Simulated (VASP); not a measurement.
Consider the following.

```xyz
73
Lattice="5.0056 -8.6699 0.0000 5.0056 8.6699 0.0000 0.0000 0.0000 10.9867" Properties=species:S:1:pos:R:3 pbc="T T T"
Si     1.2019     2.0641     1.8264
Si     2.6319    -0.0023     0.0040
Si     6.1790     6.5997     3.6547
Si     6.1802    -6.6204     7.3380
Si     2.5928    -0.0172     5.5097
Si     1.1912    -2.0487     9.1490
Si     3.6917     6.3786     1.8182
Si     5.1449     4.3389    10.9737
Si     3.7068     2.2865     3.6509
Si     8.6958    -2.2668     7.3355
Si     5.1112     4.3411     5.4937
Si     3.6819     2.2789     9.1613
Si     3.6953    -2.2739     1.8330
Si     5.1425    -4.3289     0.0100
Si     3.7012    -6.4094     3.6603
Si     3.6920    -2.2757     7.3239
Si     5.1270    -4.3586     5.4992
Si     3.6891    -6.3817     9.1714
Si     6.1865     2.0585     1.7821
Si     7.6416    -0.0098    10.9803
Si     6.1981    -2.1007     3.6489
Si     6.1997     2.0526     7.3723
Si     7.6384     0.0103     5.5109
Si     6.1907    -2.0576     9.1529
O      1.6824     0.6721     1.1422
O      3.5021     1.1038     4.7579
O      2.2476    -2.5280     2.5246
O      3.5854    -1.1196     0.6949
O      1.6319    -0.6938     4.3877
O      2.2555     2.5578     2.9605
O      1.6710     0.6548     6.6652
O      3.5830     1.1186    10.2960
O      2.2404    -2.5386     8.0046
O      3.5782    -1.1158     6.1830
O      1.6870    -0.6688     9.8448
O      2.2375     2.5403     8.4692
O      4.2064     4.9964     1.1394
O      6.0857     5.4254     4.7802
O      4.7033     1.8318     2.4262
O      6.1261     3.2215     0.6530
O      4.1416     3.6854     4.3648
O      4.7319     6.8614     2.9711
O      4.1914     5.0193     6.6434
O      6.0905     5.4607    10.2832
O      4.7399     1.7958     8.0195
O      6.0821     3.2153     6.2071
O      4.1846     3.6611     9.8479
O      4.7420     6.8821     8.4785
O      4.1923    -3.6621     1.1512
O      6.0899    -3.2762     4.7657
O      4.7533    -6.8648     2.5130
O      6.0992    -5.4529     0.6856
O      4.1505    -5.0260     4.3779
O      4.7554    -1.7942     2.9739
O      4.1989    -3.6544     6.6302
O      6.0895    -3.2089    10.2993
O      4.7269    -6.8642     8.0173
O      6.0775    -5.4801     6.1828
O      4.1922    -5.0043     9.8633
O      4.7450    -1.7918     8.4639
O      6.6909     0.6645     1.1346
O      8.6141     1.0895     4.7850
O      7.2435    -2.5573     2.4939
O      8.5922    -1.1300     0.6838
O      6.7126    -0.7566     4.4074
O      7.2482     2.5405     2.9460
O      6.7427     0.6568     6.7249
O      8.5856     1.1183    10.2941
O      7.2452    -2.5433     8.0119
O      8.6038    -1.1047     6.2017
O      6.6864    -0.6727     9.8428
O      7.2413     2.5821     8.4968
O      5.9175     1.6335     4.5678
```
Cell charge +1.

All values below come from PBE GGA, VASP's PBE PAW potentials (set 64) (plane waves; VASP). Run with PREC = Normal, LREAL = Auto, ISYM = 0, NELECT = 389.0, EDIFF = 1E-5, 400 eV cut-off, 1×1×1 Γ-centred mesh, Gaussian smearing of 0.050 eV, potentials Si O. Starting moments (MAGMOM): 73*0.0137. The cell's moment is fixed (NUPDOWN = 1).

At this cut-off the stress carries a Pulay error, which pulls relaxed volumes low. The cell is charged, with a uniform compensating background. The supercell is sampled at Γ alone, which is coarse: total energies, pressure and levels can be off, energies of defects by several tenths of an eV.

The ions are relaxed. Give the cell that the relaxation ends in.

```xyz
73
Lattice="5.0056 -8.6699 0.0000 5.0056 8.6699 0.0000 0.0000 0.0000 10.9867" Properties=species:S:1:pos:R:3 pbc="T T T"
Si     1.1991     2.0699     1.8218
Si     2.6408     0.0045     0.0111
Si     6.1746     6.5877     3.6590
Si     6.1792    -6.6242     7.3422
Si     2.5985    -0.0223     5.5012
Si     1.1930    -2.0371     9.1472
Si     3.6910     6.3752     1.8148
Si     5.1492     4.3408    10.9605
Si     3.6966     2.2890     3.6430
Si     8.7024    -2.2619     7.3373
Si     5.1115     4.3297     5.5062
Si     3.6812     2.2799     9.1599
Si     3.6974    -2.2709     1.8390
Si     5.1496    -4.3217     0.0087
Si     8.6964     2.2543     3.6480
Si     3.6939    -2.2697     7.3170
Si     5.1188    -4.3687     5.4966
Si     3.6878    -6.3769     9.1808
Si     6.1769     2.0591     1.7660
Si     7.6414    -0.0083    10.9828
Si     6.1921    -2.1016     3.6571
Si     6.2043     2.0459     7.3855
Si     7.6410     0.0051     5.5165
Si     6.1920    -2.0470     9.1453
O      1.6899     0.6720     1.1531
O      3.5122     1.0767     4.7225
O      2.2450    -2.5263     2.5235
O      3.5934    -1.1176     0.6974
O      1.6191    -0.7083     4.4008
O      2.2334     2.5642     2.9752
O      1.6933     0.6613     6.6647
O      3.5881     1.1330    10.3108
O      2.2339    -2.5180     7.9886
O      3.5921    -1.1189     6.1666
O      1.6993    -0.6629     9.8490
O      2.2297     2.5383     8.4789
O      4.2113     4.9929     1.1346
O      6.0851     5.4034     4.7775
O      4.6885     1.8662     2.4052
O      6.1281     3.2144     0.6295
O      4.1253     3.6711     4.3925
O      4.7300     6.8527     2.9719
O      4.2140     5.0155     6.6689
O      6.0975     5.4652    10.2764
O      4.7363     1.7811     8.0182
O      6.0822     3.2018     6.2146
O      4.1908     3.6686     9.8309
O      4.7383     6.9007     8.4863
O      4.2099    -3.6584     1.1635
O      6.0871    -3.2980     4.7516
O      4.7390    -6.8480     2.4893
O      6.1117    -5.4490     0.6750
O      4.1336    -5.0375     4.3815
O      4.7469    -1.7894     2.9894
O      4.1999    -3.6547     6.6324
O      6.0888    -3.1968    10.2942
O      4.7236    -6.8671     8.0237
O      6.0691    -5.4888     6.1830
O      4.1914    -4.9951     9.8655
O      4.7414    -1.7845     8.4625
O      6.6803     0.6531     1.1390
O      8.6139     1.0698     4.7597
O      7.2397    -2.5380     2.4944
O      8.5910    -1.1352     0.6774
O      6.6823    -0.7643     4.4423
O      7.2362     2.5359     2.9373
O      6.7774     0.6582     6.7488
O      8.5865     1.1297    10.3130
O      7.2437    -2.5338     8.0004
O      8.6180    -1.1170     6.1857
O      6.6947    -0.6623     9.8322
O      7.2313     2.5822     8.5206
O      5.9355     1.6383     4.5721
```
Cell charge +1. The cell ends with 1.00 μB, on the first 30 sites 0.00 0.00 0.00 0.00 0.00 0.00 0.00 0.00 0.00 0.00 0.00 0.00 0.00 0.00 0.00 0.00 0.00 0.00 0.00 0.00 0.00 0.00 0.00 0.00 -0.01 -0.02 -0.01 -0.01 -0.03 -0.02 μB.

How much energy does the relaxation gain?

The energy (σ→0) changes by -3.8 meV/atom, in 30 ionic steps (the first 25 are listed).

```tsv
step	E(σ→0) (eV)	max force (eV/Å)	pressure (GPa)	volume (Å³)
1	-572.3386	0.648	-5.08	953.59
2	-572.3648	1.526	-4.95	953.59
3	-572.5838	0.440	-5.04	953.59
4	-572.5952	0.279	-5.04	953.59
5	-572.6000	0.129	-5.04	953.59
6	-572.6002	0.089	-5.04	953.59
7	-572.6002	0.079	-5.04	953.59
8	-572.6006	0.120	-5.06	953.59
9	-572.6013	0.060	-5.05	953.59
10	-572.6027	0.076	-5.08	953.59
11	-572.6030	0.122	-5.09	953.59
12	-572.6041	0.082	-5.10	953.59
13	-572.6049	0.078	-5.13	953.59
14	-572.6062	0.047	-5.15	953.59
15	-572.6066	0.102	-5.18	953.59
16	-572.6077	0.050	-5.20	953.59
17	-572.6082	0.085	-5.23	953.59
18	-572.6098	0.050	-5.25	953.59
19	-572.6101	0.064	-5.27	953.59
20	-572.6111	0.044	-5.29	953.59
21	-572.6113	0.061	-5.29	953.59
22	-572.6122	0.052	-5.31	953.59
23	-572.6125	0.070	-5.31	953.59
24	-572.6131	0.050	-5.32	953.59
25	-572.6132	0.047	-5.32	953.59
```

The cell is a supercell with a defect, built from SiO2 (quartz): O_i, charge +1. The added oxygen is the last site. It carries 1.18 μB and stays unbonded in the open channel, which is a local minimum: the peroxy bridge (Si–O–O–Si), the usual form of interstitial oxygen in silica, wasn't tried. Most other oxygens carry small moments of opposite sign, so the hole is largely spread over the host's valence band and not held on the defect. PBE tends to spread holes too far, so this needn't hold in real quartz. The moment was held at 1 μB, and the highest filled spin-down level (1.02 eV) lies above the lowest empty spin-up level (0.82 eV): a state of 3 μB may lie lower, and wasn't tried.
